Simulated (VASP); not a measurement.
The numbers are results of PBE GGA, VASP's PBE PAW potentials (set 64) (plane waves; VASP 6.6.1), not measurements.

Input for VASP

File POSCAR:
```
Bi
1
    4.0758750000    -2.2930430000     0.0000000000
    4.0758750000     2.2930430000     0.0000000000
    2.8602970000     0.0000000000     3.6283500000
Bi
2
Direct
  0.2340000000   0.2340000000   0.2340000000
  0.7717770000   0.7717770000   0.7660000000
```

INCAR:
```
ISMEAR = 1   # Methfessel-Paxton
LMAXMIX = 4   # l cut-off of mixed one-centre charges
GGA = PE   # PBE
ISIF = 2   # forces and stress, cell fixed
LWAVE = .FALSE.
LASPH = .TRUE.
SYSTEM = Bi
PREC = Accurate
ALGO = Normal   # blocked Davidson
LCHARG = .FALSE.
NELM = 100   # most electronic steps
SIGMA = 0.1   # width (eV)
ENCUT = 520   # plane-wave cut-off (eV)
EDIFF = 1E-6   # SCF stop (eV)
LREAL = .FALSE.   # projection in real space or not
```

### KPOINTS
```
Automatic mesh
0
Gamma
9 9 9
0 0 0
```

POTCAR, in this order: Bi (PBE.64 set). Program: vasp_std.

Output of the run:

OUTCAR:
```
 ion  position               nearest neighbor table
   1  0.234  0.234  0.234-   2 2.96   2 3.03   2 3.03   2 3.49   2 3.51   2 3.51
   2  0.772  0.772  0.766-   1 2.96   1 3.03   1 3.03   1 3.49   1 3.51   1 3.51
  LATTYP: Found a base centered monoclinic cell.
 ALAT       =     7.6531179519
 B/A-ratio  =     0.5992441288
 C/A-ratio  =     0.6037012994
 COS(beta)  =    -0.5479811665
 Subroutine PRICEL returns:
 Original cell was already a primitive cell.
 Subroutine GETGRP returns: Found  4 space group operations
The static configuration has the point symmetry C_1h.
 The point group associated with its full space group is C_2h.
The dynamic configuration has the point symmetry C_1h.
 Subroutine INISYM returns: Found  4 space group operations
 Subroutine IBZKPT returns following result:
 Found    205 irreducible k-points:

 Following reciprocal coordinates:
            Coordinates               Weight
  0.000000  0.000000  0.000000      1.000000
  0.111111  0.000000 -0.000000      4.000000
  0.222222  0.000000 -0.000000      4.000000
  0.333333  0.000000  0.000000      4.000000
  0.444444  0.000000 -0.000000      4.000000
  0.111111  0.111111 -0.000000      2.000000
  0.222222  0.111111  0.000000      4.000000
  0.333333  0.111111 -0.000000      4.000000
  0.444444  0.111111  0.000000      4.000000
 -0.444444  0.111111  0.000000      4.000000
 -0.333333  0.111111  0.000000      4.000000
 -0.222222  0.111111  0.000000      4.000000
 -0.111111  0.111111  0.000000      2.000000
  0.222222  0.222222 -0.000000      2.000000
  0.333333  0.222222  0.000000      4.000000
  0.444444  0.222222 -0.000000      4.000000
 -0.444444  0.222222  0.000000      4.000000
 -0.333333  0.222222 -0.000000      4.000000
 -0.222222  0.222222  0.000000      2.000000
  0.333333  0.333333  0.000000      2.000000
  0.444444  0.333333  0.000000      4.000000
 -0.444444  0.333333  0.000000      4.000000
 -0.333333  0.333333  0.000000      2.000000
  0.444444  0.444444 -0.000000      2.000000
 -0.444444  0.444444  0.000000      2.000000
  0.000000  0.000000  0.111111      2.000000
  0.111111  0.000000  0.111111      4.000000
  0.222222  0.000000  0.111111      4.000000
  0.333333  0.000000  0.111111      4.000000
  0.444444  0.000000  0.111111      4.000000
 -0.444444  0.000000  0.111111      4.000000
 -0.333333  0.000000  0.111111      4.000000
 -0.222222  0.000000  0.111111      4.000000
 -0.111111 -0.000000  0.111111      4.000000
  0.111111  0.111111  0.111111      2.000000
  0.222222  0.111111  0.111111      4.000000
  0.333333  0.111111  0.111111      4.000000
  0.444444  0.111111  0.111111      4.000000
 -0.444444  0.111111  0.111111      4.000000
 -0.333333  0.111111  0.111111      4.000000
   k-points           NKPTS =    205   k-points in BZ     NKDIM =    205   number of bands    NBANDS=      9
   number of dos      NEDOS =    301   number of ions     NIONS =      2
   total plane-waves  NPLWV =  46656
   dimension x,y,z NGX =    36 NGY =   36 NGZ =   36
   dimension x,y,z NGXF=    72 NGYF=   72 NGZF=   72
   ions per type =               2
   PREC   = accura    normal or accurate (medium, high low for compatibility)
   ISTART =      0    job   : 0-new  1-cont  2-samecut
   ICHARG =      2    charge: 1-file 2-atom 10-const
   ISPIN  =      1    spin polarized calculation?
   LNONCOLLINEAR =      F non collinear calculations
   LSORBIT =      F    spin-orbit coupling
   INIWAV =      1    electr: 0-lowe 1-rand  2-diag
   ENCUT  =  520.0 eV  38.22 Ry    6.18 a.u.   8.70  8.70  8.59*2*pi/ulx,y,z
   NELM   =    100;   NELMIN=  2; NELMDL= -5     # of ELM steps
...
```

**OSZICAR**
```
       N       E                     dE             d eps       ncg     rms          rms(c)
DAV:   1     0.378124775781E+02    0.37812E+02   -0.37118E+03  3690   0.864E+02
DAV:   2    -0.573960474499E+01   -0.43552E+02   -0.42655E+02  5333   0.106E+02
DAV:   3    -0.765029872848E+01   -0.19107E+01   -0.19079E+01  4675   0.303E+01
DAV:   4    -0.767568423607E+01   -0.25386E-01   -0.25381E-01  4566   0.361E+00
DAV:   5    -0.767618190131E+01   -0.49767E-03   -0.49766E-03  4416   0.485E-01    0.287E+00
DAV:   6    -0.766369924869E+01    0.12483E-01   -0.49597E-03  4122   0.526E-01    0.170E+00
DAV:   7    -0.765651373449E+01    0.71855E-02   -0.10641E-02  3776   0.770E-01    0.107E-01
DAV:   8    -0.765666850832E+01   -0.15477E-03   -0.28813E-04  4627   0.119E-01    0.228E-02
DAV:   9    -0.765667943757E+01   -0.10929E-04   -0.21664E-05  4198   0.384E-02    0.516E-03
DAV:  10    -0.765668048805E+01   -0.10505E-05   -0.31695E-06  4162   0.112E-02    0.227E-03
DAV:  11    -0.765668048441E+01    0.36420E-08   -0.48910E-07  1886   0.461E-03
   1 F= -.76566805E+01 E0= -.76567289E+01  d E =0.145385E-03
```

### OUTCAR
```
------------------------ aborting loop because EDIFF is reached ----------------------------------------
  FORCE on cell =-STRESS in cart. coord.  units (eV):
  Direction    XX          YY          ZZ          XY          YZ          ZX
  --------------------------------------------------------------------------------------
  Total        2.3463690      1.3862721      2.2016068      0.0000000      0.0000000     -0.5947115
  in kB       55.4286964     32.7481561     52.0089543      0.0000000      0.0000000    -14.0489769
  external PRESSURE =      46.7286023 kB  Pullay stress =       0.0000000 kB
  volume of cell :       67.82
      direct lattice vectors                 reciprocal lattice vectors
     4.075875000 -2.293043000  0.000000000     0.122673046 -0.218050861 -0.096705484
     4.075875000  2.293043000  0.000000000     0.122673046  0.218050861 -0.096705484
     2.860297000  0.000000000  3.628350000     0.000000000  0.000000000  0.275607370
 POSITION                                       TOTAL-FORCE (eV/Angst)
 -----------------------------------------------------------------------------------
      2.57682      0.00000      0.84903         0.687098      0.000000      0.026011
      8.48232      0.00000      2.77932        -0.687098      0.000000     -0.026011
 -----------------------------------------------------------------------------------
    total drift:                                0.000000     -0.000000      0.000000
  FREE ENERGIE OF THE ION-ELECTRON SYSTEM (eV)
  ---------------------------------------------------
  free  energy   TOTEN  =        -7.6566804844 eV

  energy  without entropy=       -7.6568258694  energy(sigma->0) =       -7.65672895
```
(Selected blocks of OUTCAR.)

The compound is Bi in the a7 structure. The cell was not relaxed at this level. The run is one of a series of settings (ENCUT = 520, POTCAR Bi (PBE.64 set) against the base run), some of them coarse on purpose.
